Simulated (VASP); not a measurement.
# Lu3Nb (Pm-3m) in VASP: notebook

The runs below take Lu3Nb through single point, relaxation of cell and atoms, with LDA.

All numbers are computed with VASP 6.6.1; they aren't measurements. Logs are shortened: lines on timing, memory, paths and dates and some standing lists are left out, and cuts for length are marked.

### Step 1. The cell of the first run

Symmetry: Pm-3m, No. 221, cubic system. The conventional cell has a = 4.504 Å, b = 4.504 Å, c = 4.504 Å, α = 90.00°, β = 90.00°, γ = 90.00°. Nb (site symmetry m-3m) has 12 Lu at 3.18 Å within 4.2 Å. Lu (site symmetry 4/mmm) has 4 Nb at 3.18 Å and 8 Lu at 3.18 Å within 4.2 Å.

### Step 2. Single point, LDA

File INCAR:

```
SYSTEM = Lu3Nb
PREC     = Accurate       ! precision mode
ENCUT    = 520            ! plane-wave cutoff, eV
EDIFF    = 1E-6           ! SCF threshold, eV
ISMEAR   = -1             ! smearing method
SIGMA    = 0.1            ! smearing width, eV
LREAL    = .FALSE.        ! projectors in reciprocal space
LASPH    = .TRUE.         ! aspherical terms in the spheres
NELM     = 60             ! most SCF steps
ALGO     = Normal         ! electronic algorithm
ISIF     = 2              ! what is computed and relaxed
LWAVE    = .FALSE.        ! write WAVECAR
LCHARG   = .FALSE.        ! write CHGCAR
GGA      = CA             ! functional
NBANDS   = 52             ! bands
```

File KPOINTS:

```
Automatic mesh
0
G
  5 5 5
  0 0 0
```

File POSCAR:

```
Lu3Nb
1.0
    4.5039388920      0.0000000000      0.0000000000
    0.0000000000      4.5039388920      0.0000000000
    0.0000000000      0.0000000000      4.5039388920
Nb Lu
1 3
Direct
    0.0000000000      0.0000000000      0.0000000000
    0.0000000000      0.5000000000      0.5000000000
    0.5000000000      0.0000000000      0.5000000000
    0.5000000000      0.5000000000      0.0000000000
```

Potentials or basis: VASP PAW PBE potentials, release 64 (Nb_sv, Lu).

Launch:

```sh
> cat potpaw_PBE.64/Nb_sv/POTCAR potpaw_PBE.64/Lu/POTCAR > POTCAR
> mpirun -np 1 vasp_std > vasp.out
```

OUTCAR:

```text
SYSTEM = Lu3Nb
   PREC = Accurate
   ENCUT = 520
   EDIFF = 1E-6
   ISMEAR = -1
   LREAL = .FALSE.
   LASPH = .TRUE.
   NELM = 60
   ISIF = 2
   GGA = CA

 ion  position               nearest neighbor table
   1  0.000  0.000  0.000-   2 3.18   3 3.18   4 3.18   2 3.18   3 3.18   2 3.18   4 3.18   2 3.18
                             3 3.18   4 3.18   3 3.18   4 3.18
   2  0.000  0.500  0.500-   1 3.18   3 3.18   4 3.18   1 3.18   4 3.18   1 3.18   3 3.18   1 3.18
                             3 3.18   4 3.18   4 3.18   3 3.18
   3  0.500  0.000  0.500-   1 3.18   2 3.18   4 3.18   1 3.18   4 3.18   2 3.18   4 3.18   4 3.18
                             1 3.18   2 3.18   1 3.18   2 3.18
   4  0.500  0.500  0.000-   1 3.18   2 3.18   3 3.18   2 3.18   3 3.18   1 3.18   3 3.18   3 3.18
                             1 3.18   2 3.18   2 3.18   1 3.18

  LATTYP: Found a simple cubic cell.
 ALAT       =     4.5039388920

  Lattice vectors:

 A1 = (   4.5039388920,   0.0000000000,   0.0000000000)
 A2 = (   0.0000000000,   4.5039388920,   0.0000000000)
 A3 = (   0.0000000000,   0.0000000000,   4.5039388920)

Analysis of symmetry for initial positions (statically):
=====================================================================
 Subroutine PRICEL returns:
 Original cell was already a primitive cell.

 Routine SETGRP: Setting up the symmetry group for a
 simple cubic supercell.

 Subroutine GETGRP returns: Found 48 space group operations
 (whereof 48 operations were pure point group operations)
 out of a pool of 48 trial point group operations.

The static configuration has the point symmetry O_h .

Analysis of symmetry for dynamics (positions and initial velocities):
=====================================================================
 Subroutine PRICEL returns:
 Original cell was already a primitive cell.

 Routine SETGRP: Setting up the symmetry group for a
 simple cubic supercell.

 Subroutine GETGRP returns: Found 48 space group operations
 (whereof 48 operations were pure point group operations)
 out of a pool of 48 trial point group operations.

The dynamic configuration has the point symmetry O_h .

 Subroutine INISYM returns: Found 48 space group operations
 (whereof 48 operations are pure point group operations),
 and found     1 'primitive' translations

----------------------------------------------------------------------------------------

                                     Primitive cell

  volume of cell :      91.3645

  direct lattice vectors                    reciprocal lattice vectors
     4.503938892  0.000000000  0.000000000     0.222027879  0.000000000  0.000000000
     0.000000000  4.503938892  0.000000000     0.000000000  0.222027879  0.000000000
     0.000000000  0.000000000  4.503938892     0.000000000  0.000000000  0.222027879

  length of vectors
     4.503938892  4.503938892  4.503938892     0.222027879  0.222027879  0.222027879

  position of ions in fractional coordinates (direct lattice)
     0.000000000  0.000000000  0.000000000
     0.000000000  0.500000000  0.500000000
     0.500000000  0.000000000  0.500000000
     0.500000000  0.500000000  0.000000000

  ion indices of the primitive-cell ions
   primitive index   ion index
                 1           1
                 2           2
                 3           3
                 4           4

----------------------------------------------------------------------------------------

 KPOINTS: Automatic mesh

Automatic generation of k-mesh.
 Grid dimensions read from file:
 generate k-points for:    5    5    5

 Generating k-lattice:

  Cartesian coordinates                     Fractional coordinates (reciprocal lattice)
     0.044405576  0.000000000  0.000000000     0.200000000  0.000000000  0.000000000
     0.000000000  0.044405576  0.000000000     0.000000000  0.200000000  0.000000000
     0.000000000  0.000000000  0.044405576     0.000000000  0.000000000  0.200000000

  Length of vectors
     0.044405576  0.044405576  0.044405576

  Shift w.r.t. Gamma in fractional coordinates (k-lattice)
     0.000000000  0.000000000  0.000000000

 Subroutine IBZKPT returns following result:
 ===========================================

 Found     10 irreducible k-points:

 Following reciprocal coordinates:
            Coordinates               Weight
  0.000000  0.000000  0.000000      1.000000
  0.200000  0.000000  0.000000      6.000000
  0.400000  0.000000  0.000000      6.000000
  0.200000  0.200000  0.000000     12.000000
  0.400000  0.200000  0.000000     24.000000
  0.400000  0.400000  0.000000     12.000000
  0.200000  0.200000  0.200000      8.000000
  0.400000  0.200000  0.200000     24.000000
  0.400000  0.400000  0.200000     24.000000
  0.400000  0.400000  0.400000      8.000000
   k-points           NKPTS =     10   k-points in BZ     NKDIM =     10   number of bands    NBANDS=     52
   number of dos      NEDOS =    301   number of ions     NIONS =      4
   total plane-waves  NPLWV =  46656
   dimension x,y,z NGX =    36 NGY =   36 NGZ =   36
   dimension x,y,z NGXF=    72 NGYF=   72 NGZF=   72
   ions per type =               1   3
   NGX,Y,Z   is equivalent  to a cutoff of  13.29, 13.29, 13.29 a.u.
   NGXF,Y,Z  is equivalent  to a cutoff of  26.58, 26.58, 26.58 a.u.
 SYSTEM =  Lu3Nb
   PREC   = accura    normal or accurate (medium, high low for compatibility)
   ISTART =      0    job   : 0-new  1-cont  2-samecut
   ICHARG =      2    charge: 1-file 2-atom 10-const
   ISPIN  =      1    spin polarized calculation?
   LNONCOLLINEAR =      F non collinear calculations
   LSORBIT =      F    spin-orbit coupling
   LASPH  =      T    aspherical Exc in radial PAW
   ENCUT  =  520.0 eV  38.22 Ry    6.18 a.u.   8.37  8.37  8.37*2*pi/ulx,y,z
   NELM   =     60;   NELMIN=  2; NELMDL= -5     # of ELM steps
   EDIFF  = 0.1E-05   stopping-criterion for ELM
   LREAL  =      F    real-space projection
   EDIFFG = 0.1E-04   stopping-criterion for IOM
   NSW    =      0    number of steps for IOM
   IBRION =     -1    ionic relax: 0-MD 1-quasi-New 2-CG
   NFREE  =      0    steps in history (QN), initial steepest desc. (CG)
   ISIF   =      2    stress and relaxation
   ISYM   =      2    0-nonsym 1-usesym 2-fastsym
   POTIM  = 0.5000    time-step for ionic-motion
   TEBEG  =    0.0;   TEEND  =   0.0 temperature during run
   PSTRESS=    0.0 pullay stress
   NELECT =      88.0000    total number of electrons
   NUPDOWN=      -1.0000    fix difference up-down
   EMIN   =  10.00;   EMAX   =-10.00  energy-range for DOS
   EFERMI =   0.00;   METHOD = LEGACY
   ISMEAR =    -1;   SIGMA  =   0.10  broadening in eV -4-tet -1-fermi 0-gaus
   EFERMI_NEDOS =   21; number of points for ismear=-14 and -15
   IALGO  =     38    algorithm
   IMIX   =      4    mixing-type and parameters
     AMIX     =   0.40;   BMIX     =  1.00
     AMIX_MAG =   1.60;   BMIX_MAG =  1.00
  volume/ion in A,a.u.               =      22.84       154.14
  Fermi-wavevector in a.u.,A,eV,Ry     =   1.616751  3.055217 35.564063  2.613885
  Thomas-Fermi vector in A             =   2.711287
   LORBIT       =      0    0 simple, 1 ext, 2 COOP (PROOUT), +10 PAW based schemes
   GGA     = CA    functional components
   LHFCALC =     F    Hartree Fock is set to
   AEXX    =    0.0000 exact exchange contribution
   IVDW    =     0    specifies the selected vdW correction
   LEPSILON=     F    determine dielectric tensor
   LRPA    =     F    only Hartree local field effects (RPA)
 non-spin polarized calculation
  energy-cutoff  :      520.00
  volume of cell :       91.36
 maximum number of plane-waves:      2517
 NGX is ok and might be reduce to    36
   NGX = 17   NGY = 17   NGZ = 17

 number of electron      87.9999996 magnetization

 Free energy of the ion-electron system (eV)
  ---------------------------------------------------
  ext. energy  EPLUGINS =         0.00000000
  ---------------------------------------------------
  free energy    TOTEN  =       -26.10606507 eV

  energy without entropy =      -25.93696283  energy(sigma->0) =      -26.02151395

 E-fermi :   4.3057     XC(G=0): -12.0650

 val. band max:        4.2699984519   @ k =   0.4000   0.4000   0.0000
 cond. band min:       4.3222611238   @ k =   0.4000   0.4000   0.2000
 fundamental gap:      0.0522626718
 Fermi energy:         4.3056755779

 k-point     1 :       0.0000    0.0000    0.0000
  band No.  band energies     occupation
      1     -51.2175      2.00000
      2     -51.1238      2.00000
      3     -51.1238      2.00000
      4     -49.8883      2.00000
      5     -26.1417      2.00000
      6     -26.1417      2.00000
[... 44 lines left out ...]
     51       8.2549      0.00000
     52       8.2549      0.00000

 k-point     2 :       0.2000    0.0000    0.0000
  band No.  band energies     occupation
      1     -51.2093      2.00000
      2     -51.1315      2.00000
      3     -51.1237      2.00000
      4     -49.8888      2.00000
      5     -26.1392      2.00000
      6     -26.1389      2.00000
[... 44 lines left out ...]
     51       7.8483      0.00000
     52       8.3148      0.00000

 k-point     3 :       0.4000    0.0000    0.0000
  band No.  band energies     occupation
      1     -51.1904      2.00000
      2     -51.1498      2.00000
      3     -51.1236      2.00000
      4     -49.8895      2.00000
      5     -26.1351      2.00000
      6     -26.1343      2.00000
[... 44 lines left out ...]
     51       7.1015      0.00000
     52       7.6970      0.00000

 k-point     4 :       0.2000    0.2000    0.0000
  band No.  band energies     occupation
      1     -51.2019      2.00000
      2     -51.1343      2.00000
      3     -51.1279      2.00000
      4     -49.8891      2.00000
      5     -26.1426      2.00000
      6     -26.1362      2.00000
[... 44 lines left out ...]
     51       7.5523      0.00000
     52       8.3474      0.00000

 k-point     5 :       0.4000    0.2000    0.0000
  band No.  band energies     occupation
      1     -51.1843      2.00000
      2     -51.1497      2.00000
      3     -51.1294      2.00000
      4     -49.8897      2.00000
      5     -26.1404      2.00000
      6     -26.1354      2.00000
[... 44 lines left out ...]
     51       7.1478      0.00000
     52       8.0939      0.00000

 k-point     6 :       0.4000    0.4000    0.0000
  band No.  band energies     occupation
      1     -51.1693      2.00000
      2     -51.1513      2.00000
      3     -51.1422      2.00000
      4     -49.8901      2.00000
      5     -26.1445      2.00000
      6     -26.1415      2.00000
[... 44 lines left out ...]
     51       7.5353      0.00000
     52       7.9577      0.00000

 k-point     7 :       0.2000    0.2000    0.2000
  band No.  band energies     occupation
      1     -51.1952      2.00000
      2     -51.1342      2.00000
      3     -51.1342      2.00000
      4     -49.8894      2.00000
      5     -26.1422      2.00000
      6     -26.1422      2.00000
[... 44 lines left out ...]
     51       7.6031      0.00000
     52       7.6031      0.00000

 k-point     8 :       0.4000    0.2000    0.2000
  band No.  band energies     occupation
      1     -51.1793      2.00000
      2     -51.1496      2.00000
      3     -51.1341      2.00000
      4     -49.8898      2.00000
      5     -26.1427      2.00000
      6     -26.1417      2.00000
[... 44 lines left out ...]
     51       6.9482      0.00000
     52       7.2252      0.00000

 k-point     9 :       0.4000    0.4000    0.2000
  band No.  band energies     occupation
      1     -51.1666      2.00000
      2     -51.1512      2.00000
      3     -51.1447      2.00000
      4     -49.8900      2.00000
      5     -26.1481      2.00000
      6     -26.1464      2.00000
[... 44 lines left out ...]
     51       6.6597      0.00000
     52       6.8571      0.00000

 k-point    10 :       0.4000    0.4000    0.4000
  band No.  band energies     occupation
      1     -51.1599      2.00000
      2     -51.1511      2.00000
      3     -51.1511      2.00000
      4     -49.8900      2.00000
      5     -26.1539      2.00000
      6     -26.1539      2.00000
[... 44 lines left out ...]
     51       6.4045      0.00000
     52       6.4048      0.00000

------------------------ aborting loop because EDIFF is reached ----------------------------------------

  FORCE on cell =-STRESS in cart. coord.  units (eV):
  Direction    XX          YY          ZZ          XY          YZ          ZX
  --------------------------------------------------------------------------------------
  -------------------------------------------------------------------------------------
  Total        0.1693682      0.1693682      0.1693682     -0.0000000     -0.0000000      0.0000000
  in kB        2.9700586      2.9700586      2.9700586     -0.0000000     -0.0000000      0.0000000
  external PRESSURE =       2.9700586 kB  Pullay stress =       0.0000000 kB

 VOLUME and BASIS-vectors are now :
 -----------------------------------------------------------------------------
  energy-cutoff  :      520.00
  volume of cell :       91.36
      direct lattice vectors                 reciprocal lattice vectors
     4.503938892  0.000000000  0.000000000     0.222027879  0.000000000  0.000000000
     0.000000000  4.503938892  0.000000000     0.000000000  0.222027879  0.000000000
     0.000000000  0.000000000  4.503938892     0.000000000  0.000000000  0.222027879

 POSITION                                       TOTAL-FORCE (eV/Angst)
 -----------------------------------------------------------------------------------
      0.00000      0.00000      0.00000         0.000000      0.000000      0.000000
      0.00000      2.25197      2.25197         0.000000      0.000000      0.000000
      2.25197      0.00000      2.25197         0.000000      0.000000      0.000000
      2.25197      2.25197      0.00000         0.000000      0.000000      0.000000
 -----------------------------------------------------------------------------------
    total drift:                                0.000000      0.000000      0.000000

  FREE ENERGIE OF THE ION-ELECTRON SYSTEM (eV)
  ---------------------------------------------------
  free  energy   TOTEN  =       -26.1060650690 eV

  energy  without entropy=      -25.9369628314  energy(sigma->0) =      -26.02151395
```

Run time: 55 s. Hardware: 1 thread of Intel Xeon Platinum 8488C (Sapphire Rapids), shared host; peak memory 0.19 GiB.

Results:

```yaml
Free_energy: -26.1061 eV
Pressure: 0.3 GPa
Band_gap_on_the_k_mesh: zero (band 44 reaches 4.86 eV, above the bottom of band 45 at 4.24 eV)
```

Levels at points of the mesh, in eV from the Fermi level:
| k point | band 40 | band 41 | band 42 | band 43 | band 44 | band 45 | band 46 | band 47 | band 48 | band 49 |
| --- | --- | --- | --- | --- | --- | --- | --- | --- | --- | --- |
| (0.00, 0.00, 0.00) | -2.90 | -2.77 | -1.82 | -1.82 | -1.82 | 1.66 | 1.66 | 1.66 | 3.19 | 3.19 |

Caveat: the PAW data sets were made with another functional, which shifts forces and pressure a little; spin-orbit coupling is left out, which moves the levels of the heavy elements.

(Part 1 of 3 ends here.)
